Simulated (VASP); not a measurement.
A run of VASP 6.6.1 is set up as follows.

INCAR

```
PREC = Accurate ; ENCUT = 520
EDIFF = 1E-6 ; ISMEAR = 0
SIGMA = 0.1 ; LREAL = False
LASPH = True ; NELM = 60
ALGO = Fast ; ISIF = 2
LWAVE = False ; LCHARG = True
LDIPOL = True ; IDIPOL = 3
DIPOL = 0.5 0.5 0.474 ; GGA = PE
IVDW = 12 ; LELF = True
LVHAR = True ; LVACPOTAV = True
NBANDS = 32
```

KPOINTS

```
Automatic mesh
0
Gamma
  15 15 1
```

Contents of POSCAR:

```
W2NCl2
1.0
    3.1130908433      0.0000000000      0.0000000000
   -1.5565454216      2.6960157546      0.0000000000
    0.0000000000      0.0000000000     35.8568815352
W N Cl
2 1 2
Direct
    0.3333333333      0.6666666667      0.5056409821
    0.6666666667      0.3333333333      0.4425730996
    0.0000000000      0.0000000000      0.4741070409
    0.0000000000      0.0000000000      0.5584656236
    0.0000000000      0.0000000000      0.3897484581
```

Potentials or basis: VASP PAW PBE potentials, release 64 (W_sv, N, Cl).

Launch:

```console
$ cat potpaw_PBE.64/W_sv/POTCAR potpaw_PBE.64/N/POTCAR potpaw_PBE.64/Cl/POTCAR > POTCAR
$ mpirun -np 1 vasp_std > vasp.out
```

What does it give for the largest force?

0.102 eV/Å.

Estimate the dispersion energy per atom.

-0.325 eV.

Estimate the work function of the upper face.

4.20 eV.

Predict the band gap on the k mesh.

none (metal or under the smearing width).

Forces on the atoms (eV/Å):
```
W    0.000  0.000  0.102
W    0.000  0.000 -0.102
N    0.000  0.000  0.000
Cl   0.000  0.000  0.036
Cl   0.000  0.000 -0.036
```

Caveat: an odd number of electrons without spin polarisation forces a metal; a magnetic or distorted state may lie lower. Spin-orbit coupling is left out, which matters for the levels of W.

Timing: the PBE+D3(BJ) single point behind this (5 atoms in its input) took 7.7 min of wall time on one MPI rank of Intel Xeon Platinum 8259CL (Skylake/Cascade Lake). The host was shared with other jobs, which can slow a run.
